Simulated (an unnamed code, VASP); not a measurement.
# SnSe2: VASP beside the unnamed code

Wanted: the spread between two codes on one cell, functional and k mesh. The structure shown is the start of the unnamed-code relaxation below; VASP solves that cell, so the two are compared at the walk's first step.

Method: plane waves, with VASP 6.6.1 beside it; r2SCAN with D3(BJ), in the unnamed code.

## 1. Set-up

It takes space group P-3m1 (No. 164, trigonal). Conventional cell: a = 3.670 Å, b = 3.670 Å, c = 6.140 Å, α = 90.00°, β = 90.00°, γ = 120.00°. Nearest to Se lie 3 Sn at 2.65 Å. Nearest to Sn lie 6 Se at 2.65 Å. Farther neighbours and most contacts between anions are not listed.

As a file:

```cif
data_structure
_symmetry_space_group_name_H-M 'P-3m1'
_symmetry_Int_Tables_number 164
_cell_length_a 3.6700
_cell_length_b 3.6700
_cell_length_c 6.1400
_cell_angle_alpha 90.000
_cell_angle_beta 90.000
_cell_angle_gamma 120.000
_cell_volume 71.62
loop_
_atom_site_label
_atom_site_type_symbol
_atom_site_symmetry_multiplicity
_atom_site_Wyckoff_symbol
_atom_site_fract_x
_atom_site_fract_y
_atom_site_fract_z
_atom_site_occupancy
Se1 Se 2 d 0.33333 0.66667 0.74104 1
Sn1 Sn 1 a 0.00000 0.00000 0.00000 1
```

## 2. The unnamed code: relaxation, r2SCAN with D3(BJ)

The unnamed code runs on its default PAW (the set named soft_2) files.

The two programs are compared at the cell with which this relaxation starts, whose forces are those of its first step.

input.yaml reads:

```yaml
crystal:
  lattice:
    - [3.67, 0.0, 0.0]
    - [-1.835, 3.1783132319, 0.0]
    - [0.0, 0.0, 6.14]
  atoms:
    - { symbol: Se, position: [0.3333333333, 0.6666666667, 0.0] }
    - { symbol: Sn, position: [0.0, 0.0, 0.2589576547] }
    - { symbol: Se, position: [0.6666666667, 0.3333333333, 0.5179153094] }
kpoints:
  mp_grid: { grid: [8, 8, 4] }
scf:
  occupations: { method: fixed }
  max_iter: 120
hamiltonian:
  xc: r2scan
  dispersion: d3bj
output: {}
relax:
  f_tol: 0.01
  max_steps: 40
  cell: { fix: [a, b, angles] }
```

On the command line:

```console
dft run input.yaml --threads 4 --pin off --max-ram 10240MiB --backend cpu --events-out ev --progress --plain --runs-dir out
```

Numbers of over 12 decimals in the logs are rounded to 6 here.

Output:

```text
Warning: the engine holds no damping parameters fitted to this dispersion correction and functional, so the run takes those fitted to r2scan beside the three-body term, which d3bj leaves out (hamiltonian.dispersion, under Limitations)
Engine: dft, x86_64-unknown-linux-gnu
Pseudopotentials: kind: paw
Pseudopotential: Se, paw, valence charge 16, recommended cutoff 500 eV (meta_gga), Se.paw
Pseudopotential: Sn, paw, valence charge 14, recommended cutoff 500 eV (meta_gga), Sn.paw
Functional definition: r2SCAN
  parameter k0 = 0.174
  parameter k1 = 0.065
  parameter a1 = 4.9479
  exchange = r2scan_x(k0 = k0, k1 = k1, a1 = a1)
  correlation = r2scan_c
Crystal: 3 atoms, lattice volume = 71.619 Å³
Basis set: ecut = 500 eV, 1811 PW (Γ), exchange–correlation on 108×108×180 points (64 copies of the dense FFT grid, shifted against one another)
Bands: 28, of which v1, the nominal top of the filled ones, is band 23 counted from 1 (22 counted from 0)
Symmetry: 12 space group operations
Space group: P-3m1 (ITA 164), of the structure as read, at distance tolerance 4.2e-5 Å
k-points: 35 of 256
Non-local potential: Se, projectors of the file, l = 0: 2, l = 1: 2, l = 2: 3, l = 3: 1
Non-local potential: Sn, projectors of the file, l = 0: 2, l = 1: 2, l = 2: 2, l = 3: 2
PAW form: soft (Blöchl's): semilocal exchange-correlation on the pseudo side does not see the compensation charge
PAW frozen core: Se, regenerated for the run's functional (the file was generated under x = pbe(κ = 0.804, μ = 0.219515), c = pbe(β = 0.066725))
PAW frozen core: Sn, regenerated for the run's functional (the file was generated under x = pbe(κ = 0.804, μ = 0.219515), c = pbe(β = 0.066725))
PAW one-centre angular grid: Se, 590 points (default); XC on 160 Gauss nodes
PAW one-centre angular grid: Sn, 590 points (default); XC on 249 of its mesh's 2787 points in the sphere
Initial density: superposition of atomic densities (neutral atoms: chi_scale 0, normalization atom), corrected by the library's trained network
Initial wavefunctions: pseudopotential atomic-orbital guess
Functional: x = r2scan, c = r2scan; τ floored in thin density (d = 2e-4 eV/Å³)
SCF iter   1: F=—  HF=-16996.486873 eV  |F-HF|=—  |Δ(HF+E_count)|=         —  Δρ=6.68e-3  dr2=4.59e-2  dr2_τ=9.75e-3  ethr=1.77e-3  ⟨swp⟩=5.0  Hψ=3573  notcnv=0  defer=103
preconditioner: auto → Resta (q_TF=auto, 2.534 Å⁻¹)  ε∞=2.7  [insulator: Δε(μ)=0.936 eV  Ē_g=17.226 eV  n_scr=22 (ndim 8)  ℏωp=22.4 eV  f_vac=0.044  ε∞_Penn≈2.7]
SCF iter   2: F=—  HF=-16996.512444 eV  |F-HF|=—  |Δ(HF+E_count)|=   2.56e-2  Δρ=3.29e-3  dr2=5.68e-3  dr2_τ=1.77e-4  ethr=9.98e-5  ⟨swp⟩=3.1  Hψ=1962  notcnv=0  defer=105
SCF iter   3: F=—  HF=-16996.512787 eV  |F-HF|=—  |Δ(HF+E_count)|=   3.42e-4  Δρ=1.20e-3  dr2=7.31e-4  dr2_τ=1.40e-5  ethr=1.24e-5  ⟨swp⟩=2.6  Hψ=1237  notcnv=0  defer=70
automatic band count: iteration 3 solves 27 bands in place of 28: the levels show a gap, and the empty bands left out lie too high to hold charge; the band table lists the bands solved (type scf.n_extra_bands for more)
SCF iter   4: F=—  HF=-16996.512877 eV  |F-HF|=—  |Δ(HF+E_count)|=   9.07e-5  Δρ=2.27e-4  dr2=2.12e-5  dr2_τ=9.84e-7  ethr=1.59e-6  ⟨swp⟩=2.0  Hψ=1289  notcnv=0  defer=70
SCF iter   5: F=—  HF=-16996.512886 eV  |F-HF|=—  |Δ(HF+E_count)|=   8.94e-6  Δρ=6.87e-5  dr2=2.32e-6  dr2_τ=6.37e-8  ethr=4.60e-8  ⟨swp⟩=2.0  Hψ=1665  notcnv=0  defer=1
SCF iter   6: F=-16996.512888 eV  HF=-16996.512888 eV  |F-HF|=1.91e-8  |Δ(HF+E_count)|=   1.61e-6  Δρ=8.10e-6  dr2=4.18e-8  dr2_τ=9.59e-10  ethr=2.17e-10  ⟨swp⟩=3.5  Hψ=3807  notcnv=0
SCF 1 converged in 6 iterations: F = -16996.512888 eV  dr2 = 4.18e-8
  greatest PAW one-centre occupation: 1.000 electrons in one spin orbital (limit 2), on the Se atom at site 2 (counted from 0), in its partial waves of l = 2
relax step   1: F+E_penalty+E_count = -16996.51288783 eV  Δ(F+E_penalty+E_count) = +0.000e0 eV  max|allowed force component| = 3.091e-1 eV/Å  Δτ_max = 0.0000 Å  P = +6.635 GPa  Ω = 71.619 Å³  fix = [a, b, alpha, beta, gamma]  reactions: a +8.053, b +8.053 GPa  (6 SCF iters, dr2 threshold 1.00e-7 eV, accepted)
[...]
relax step   3: F+E_penalty+E_count = -16996.53305412 eV  Δ(F+E_penalty+E_count) = -2.017e-2 eV  max|allowed force component| = 2.087e-3 eV/Å  Δτ_max = 0.0034 Å  P = +4.867 GPa  Ω = 73.076 Å³  energy of the carried Pulay correction = -6.730e-5 eV  fix = [a, b, alpha, beta, gamma]  reactions: a +6.837, b +6.837 GPa  (10 SCF iters, accepted)
[...]
relax step   4: F+E_penalty+E_count = -16996.53747657 eV  Δ(F+E_penalty+E_count) = -4.422e-3 eV  max|allowed force component| = 4.338e-2 eV/Å  Δτ_max = 0.0345 Å  P = +4.447 GPa  Ω = 74.727 Å³  energy of the carried Pulay correction = -1.420e-4 eV  fix = [a, b, alpha, beta, gamma]  reactions: a +6.516, b +6.516 GPa  (6 SCF iters, dr2 threshold 3.00e-7 eV, accepted)
[...]
relax step   5: F+E_penalty+E_count = -16996.53763669 eV  Δ(F+E_penalty+E_count) = -1.601e-4 eV  max|allowed force component| = 4.256e-3 eV/Å  Δτ_max = 0.0024 Å  P = +4.252 GPa  Ω = 74.799 Å³  energy of the carried Pulay correction = -1.452e-4 eV  fix = [a, b, alpha, beta, gamma]  reactions: a +6.390, b +6.390 GPa  (4 SCF iters, dr2 threshold 2.40e-7 eV, accepted)
[...]
relax step   6: F+E_penalty+E_count = -16996.53784051 eV  Δ(F+E_penalty+E_count) = -2.038e-4 eV  max|allowed force component| = 4.428e-3 eV/Å  Δτ_max = 0.0000 Å  P = +4.255 GPa  Ω = 74.799 Å³  fix = [a, b, alpha, beta, gamma]  reactions: a +6.391, b +6.391 GPa  stress off target by 1.55e-2 GPa on what of the cell is left free  SCF on the basis re-selected at this cell (its energy is not comparable with the rows above)  (6 SCF iters)
basis re-selected at this cell: Δ(F+E_penalty+E_count) = -2.038e-4 eV, ΔP = +0.003 GPa vs the last step (what re-selecting the basis moved, of the pressure what is left beyond the Pulay correction that the steps carried, after the strain that the cell walked since its last selection, with what the two solves' SCF thresholds leave and, on support functions, any second-order correction that the steps lacked; it is no measure of the basis error at this ecutwfc). The dense FFT grid was sized anew with the basis: this SCF ran on 27×27×48 points, the steps before it on 27×27×45, so part of this shift can come from that change (see relax.cell in the input reference). [rest of the remark cut]
SCF converged after 6 iterations
Free energy (F): -16996.537841 eV
Harris-Foulkes:  -16996.537841 eV  (|F-HF|=6.91e-11)
Internal energy: -16996.537841 eV  (E = F + TS)
E sigma→0 (E₀):  -16996.537841 eV
Fermi energy:    8.477530 eV
--- Per-component energies (eV) ---
  E_band       = -875.970671
  E_kinetic    = 427.578830
  E_local      = -6035.967189  (includes V_loc(G=0)·N_el)
  E_nonlocal   = -1222.053628
  E_hartree    = 3105.981711
  E_xc         = -570.962138
  E_vxc        = -315.599281  (∫ρ·V_xc dr)
  E_paw        = -8014.920023  (= ΣΔE_a)
  E_vpaw       = 41.405016  (= ΣTr[D̂ρ^β])
  E_aug_tail   = -0.000422  (compensation charges beyond the density's cutoff)
  E_vtau       = 16.702574  (kinetic-family band-sum trace: ∫τ·v_τ [+ j·A + Jᵃ·Aᵃ] dr)
  E_ewald      = -4682.875888
  E_disp       = -0.524873  (pairwise vdW)
  E_core_change = -2.794221  (= ΣΔE_core)
  E_smearing   = -0.000000  (= −TS)
  E_closure    = 0.000000  (closes the sum)
  Σ components = -16996.537841   (vs F -16996.537841, Δ=0.00e0)
--- Forces (eV/Å), atoms counted from 1 ---
  atom   1  Se    -0.00000000     0.00000000     0.00442788
  atom   2  Sn    -0.00000000    -0.00000000     0.00000000
  atom   3  Se     0.00000000    -0.00000000    -0.00442788
  max |Σ_I F_I| component: 4.63e-18 eV/Å
--- Stress (GPa, compression-positive) ---
        6.390867      -0.000000      -0.000000
       -0.000000       6.390867      -0.000000
       -0.000000       0.000000      -0.015491
  P = ⅓ Tr σ = 4.2554 GPa (42.554 kbar)
--- Relaxed structure (5 steps of the walk, 4 accepted, 1 SCFs on fresh bases) ---
  F+E_penalty+E_count = -16996.53784051 eV   max|allowed force component| = 4.428e-3 eV/Å   (the final SCF, on the basis selected at the relaxed cell)
  cell:  # Å, volume = 74.7985 Å³
    - [3.670000, 0, 0]
    - [-1.835000, 3.178313, 0]
    - [0, 0, 6.412543]
  atoms:
    - { symbol: Se, position: [0.333333, 0.666667, 0.00578433] }
    - { symbol: Sn, position: [0, 0, 0.2589576547] }
    - { symbol: Se, position: [0.666667, 0.333333, 0.512131] }
```

Elapsed: 8.5 s, on 4 threads of Intel Xeon Platinum 8488C (Sapphire Rapids), shared host; peak memory 0.66 GiB.

Reading the cycles: dr2 is the Hartree energy of the density residual (eV), the measure of convergence; HF is the Harris–Foulkes estimate of the energy, which meets the free energy F at convergence.

## 3. VASP: single point, r2SCAN with D3(BJ), start cell

The same cell, functional and mesh now go to VASP, with its own data sets.

Lines of VASP's logs that name or quote its potential files are left out.

INCAR reads:

```
SYSTEM = SnSe2
PREC = Accurate
ENCUT = 440
EDIFF = 1E-06
NELM = 120
ISMEAR = 0
SIGMA = 0.01
LREAL = .FALSE.
ALGO = Normal
METAGGA = R2SCAN
IVDW = 12
VDW_S6 = 1
VDW_S8 = 0.78981345
VDW_A1 = 0.49484001
VDW_A2 = 5.73083694
LASPH = .TRUE.
NBANDS = 19
LORBIT = 11
LWAVE = .FALSE.
LCHARG = .FALSE.
ISIF = 2
GGA_COMPAT = .FALSE.
EFERMI = MIDGAP
LMIXTAU = .TRUE.
KPAR = 2
```

POSCAR reads:

```
SnSe2
1.0
    3.6700000000      0.0000000000      0.0000000000
   -1.8350000000      3.1783130000      0.0000000000
    0.0000000000      0.0000000000      6.1400000000
Se Sn
2 1
Direct
    0.3333332809      0.6666665618      0.0000000000
    0.6666667191      0.3333334382      0.5179153094
    0.0000000000      0.0000000000      0.2589576547
```

KPOINTS reads:

```
Automatic mesh
0
Gamma
8 8 4
0 0 0
```

PAW data sets: Se and Sn_d (PBE family, release 64).

On the command line:

```console
mpirun -np 2 vasp_std
```

Output:

```text
[banner, memory and clock lines left out]
running    2 mpi-ranks, on    1 nodes
 distrk:  each k-point on    1 cores,    2 groups
 distr:  one band on    1 cores,    1 groups

 POSCAR found type information on POSCAR SeSn
 POSCAR found :  2 types and       3 ions
|                                                                             |
|               ----> ADVICE to this user running VASP <----                  |
|                                                                             |
|     You enforced a specific xc type in the INCAR file but a different       |
|     [... a line on the potential file left out ...]
|     I HOPE YOU KNOW WHAT YOU ARE DOING!                                     |
|                                                                             |

 LDA part: xc-table for (None), standard interpolation
 POSCAR, INCAR and KPOINTS ok, starting setup
 FFT: planning ... GRIDC
 FFT: planning ... GRID_SOFT
 FFT: planning ... GRID
 WAVECAR not read
 entering main loop
       N       E                     dE             d eps       ncg     rms          rms(c)
DAV:   1     0.153588922173E+03    0.15359E+03   -0.11905E+04  1364   0.149E+03
DAV:   2    -0.373143686826E+02   -0.19090E+03   -0.18466E+03  1413   0.376E+02
DAV:   3    -0.581753114888E+02   -0.20861E+02   -0.20521E+02  1626   0.116E+02
DAV:   4    -0.587879900280E+02   -0.61268E+00   -0.61167E+00  1562   0.211E+01
DAV:   5    -0.588004897017E+02   -0.12500E-01   -0.12499E-01  1841   0.320E+00    0.652E+00
DAV:   6    -0.561352973375E+02    0.26652E+01   -0.14933E+00  1735   0.189E+01    0.434E+00
DAV:   7    -0.534343549069E+02    0.27009E+01   -0.76428E-01  1426   0.589E+00    0.134E+00
DAV:   8    -0.543607921072E+02   -0.92644E+00   -0.62942E-01  1372   0.594E+00    0.625E-01
DAV:   9    -0.543300646225E+02    0.30727E-01   -0.13965E-01  1390   0.275E+00    0.380E-01
DAV:  10    -0.543830693305E+02   -0.53005E-01   -0.18833E-02  1378   0.105E+00    0.278E-01
DAV:  11    -0.544192950868E+02   -0.36226E-01   -0.46967E-02  1351   0.175E+00    0.149E-01
DAV:  12    -0.544207922822E+02   -0.14972E-02   -0.48479E-03  1459   0.560E-01    0.116E-01
DAV:  13    -0.544218580331E+02   -0.10658E-02   -0.33052E-04  1435   0.172E-01    0.816E-02
DAV:  14    -0.544228136894E+02   -0.95566E-03   -0.11638E-03  1333   0.302E-01    0.246E-02
DAV:  15    -0.544229801341E+02   -0.16644E-03   -0.30742E-04  1378   0.163E-01    0.217E-02
DAV:  16    -0.544229674334E+02    0.12701E-04   -0.92245E-05  1474   0.812E-02    0.236E-02
DAV:  17    -0.544229794518E+02   -0.12018E-04   -0.57190E-06  1502   0.189E-02    0.187E-02
DAV:  18    -0.544229795129E+02   -0.61040E-07   -0.11199E-07   782   0.265E-03
   1 F= -.54972113E+02 E0= -.54972113E+02  d E =0.000000E+00
```

Parts of OUTCAR (step 3):

```text
ion  position               nearest neighbor table
   1  0.333  0.667  0.000-   3 2.65   3 2.65   3 2.65
   2  0.667  0.333  0.518-   3 2.65   3 2.65   3 2.65
   3  0.000  0.000  0.259-   1 2.65   2 2.65   1 2.65   1 2.65   2 2.65   2 2.65

  LATTYP: Found a hexagonal cell.
 ALAT       =     3.6700000000
 C/A-ratio  =     1.6730245232

 Subroutine GETGRP returns: Found 12 space group operations
 (whereof  6 operations were pure point group operations)

The static configuration has the point symmetry C_3v.
 The point group associated with its full space group is D_3d.

 Found     35 irreducible k-points:

   k-points           NKPTS =     35   k-points in BZ     NKDIM =     35   number of bands    NBANDS=     19

   dimension x,y,z NGX =    28 NGY =   28 NGZ =   42
   dimension x,y,z NGXF=    56 NGYF=   56 NGZF=   84

   ENCUT  =  440.0 eV  32.34 Ry    5.69 a.u.   6.28  6.28 10.50*2*pi/ulx,y,z

   NELECT =      26.0000    total number of electrons

 k-points in reciprocal lattice and weights: Automatic mesh
   0.00000000  0.00000000  0.00000000       0.004
   0.12500000 -0.00000000  0.00000000       0.023
   0.25000000 -0.00000000  0.00000000       0.023
   0.37500000  0.00000000  0.00000000       0.023
   0.50000000 -0.00000000  0.00000000       0.012
   0.12500000  0.12500000  0.00000000       0.023
   0.25000000  0.12500000  0.00000000       0.047
   0.37500000  0.12500000  0.00000000       0.047
   0.25000000  0.25000000  0.00000000       0.023
[...]
0.25000000  0.25000000  0.50000000       0.023
   0.37500000  0.25000000  0.50000000       0.023

 average (electrostatic) potential at core
       1 -57.0454       2 -57.0454       3-107.5849

 E-fermi :   5.2879

 k-point     1 :       0.0000    0.0000    0.0000
  band No.  band energies     occupation
    ...
      9       4.2854      2.00000
     10       4.2854      2.00000
     11       4.3940      2.00000
     12       4.5648      2.00000
     13       4.5648      2.00000
     14       6.7513      0.00000
     15       8.7042      0.00000
     16      10.1589      0.00000
     17      10.1589      0.00000
     18      13.1809      0.00000
    ...

 k-point     2 :       0.1250   -0.0000    0.0000
  band No.  band energies     occupation
    ...
      9       2.7091      2.00000
     10       3.6467      2.00000
     11       3.6580      2.00000
     12       4.5193      2.00000
     13       4.7883      2.00000
     14       7.6707      0.00000
     15       9.2822      0.00000
     16      10.0197      0.00000
     17      10.4575      0.00000
     18      13.0314      0.00000
    ...

 k-point     3 :       0.2500   -0.0000    0.0000
  band No.  band energies     occupation
    ...
      9       0.8512      2.00000
     10       2.1744      2.00000
     11       2.8577      2.00000
     12       4.3031      2.00000
     13       4.7228      2.00000
     14       7.2842      0.00000
     15       9.4324      0.00000
     16      10.7751      0.00000
     17      11.0162      0.00000
     18      11.7738      0.00000
    ...

 Edisp (eV)   -0.54913

  Total       3.67460     3.67460     1.77793     0.00000     0.00000    -0.00000
  in kB      82.20346    82.20344    39.77347     0.00000     0.00000    -0.00000
  external pressure =       68.06 kB  Pullay stress =        0.00 kB

  energy-cutoff  :      440.00
  volume of cell :       71.62
      direct lattice vectors                 reciprocal lattice vectors
     3.670000000  0.000000000  0.000000000     0.272479564  0.157316161  0.000000000
    -1.835000000  3.178313000  0.000000000     0.000000000  0.314632322  0.000000000
     0.000000000  0.000000000  6.140000000     0.000000000  0.000000000  0.162866450

 POSITION                                       TOTAL-FORCE (eV/Angst)
 -----------------------------------------------------------------------------------
      0.00000      2.11888      0.00000         0.000000     -0.000000     -0.327724
      1.83500      1.05944      3.18000        -0.000000      0.000000      0.327724
      0.00000      0.00000      1.59000         0.000000     -0.000000      0.000000
 -----------------------------------------------------------------------------------
    total drift:                                0.000000      0.000000     -0.000500

  FREE ENERGIE OF THE ION-ELECTRON SYSTEM (eV)
  ---------------------------------------------------
  free  energy   TOTEN  =       -54.9721129964 eV

  energy  without entropy=      -54.9721129964  energy(sigma->0) =      -54.97211300

 total charge
# of ion       s       p       d       tot
------------------------------------------
    1        1.482   2.399   0.035   3.916
    2        1.482   2.399   0.035   3.916
    3        1.013   1.134  10.144  12.291
--------------------------------------------------
tot          3.978   5.931  10.214  20.124

[... 3 further parts left out ...]
```

The run ends at a pressure of 6.81 GPa, with forces up to 0.33 eV/Å.

## 4. Comparison

Known differences besides the potentials themselves: VASP keeps PBE cores, the unnamed code makes them for the functional; fixed occupations in the unnamed code, narrow Gaussian smearing in VASP; the data sets hold 46 valence electrons in the unnamed code (on its default PAW (the set named soft_2) files) and 26 in VASP; the cutoff is 500 eV in the unnamed code and 440 eV in VASP. Total energies have different zeros and are not compared.

Forces (eV/Å; atoms numbered as in POSCAR):

| atom | unnamed code x, y, z | VASP x, y, z |
| --- | --- | --- |
| Se1 | 0.000, 0.000, -0.309 | 0.000, 0.000, -0.328 |
| Se2 | 0.000, 0.000, 0.309 | 0.000, 0.000, 0.328 |
| Sn3 | 0.000, 0.000, 0.000 | 0.000, 0.000, 0.000 |

The forces differ by 8.8 meV/Å r.m.s., which is 5.7 % of the r.m.s. force of 0.154 eV/Å (both taken over all components).

## 5. Outcome

```json
{"r.m.s. force difference (single point, r2SCAN with D3(BJ), start cell)": "8.8 meV/Å"}
```

What this shows: The r.m.s. force difference is 8.8 meV/Å (single point, r2SCAN with D3(BJ), start cell), within the 12 meV/Å picked in this series as the mark of a large difference. The data sets hold unlike numbers of valence electrons (46 in the unnamed code and 26 in VASP), so part of the differences may come from the potentials. How closely two codes agree says nothing of how well the functional describes the real material.

[Lines on the potential files, build, host, timing and source positions are cut from VASP's logs without a mark.]

[Logs are printed without paths, hosts, clocks, repeated set-up lines and the standing remarks that a program may print on its own settings, such as how far it seeks lower states.]

[Hosts, paths, dates, database ids (printed as entryN), source tags and the programs' standing remarks are cut or masked in the printed files.]

[VASP runs that did not converge can be left out without a line of their own.]
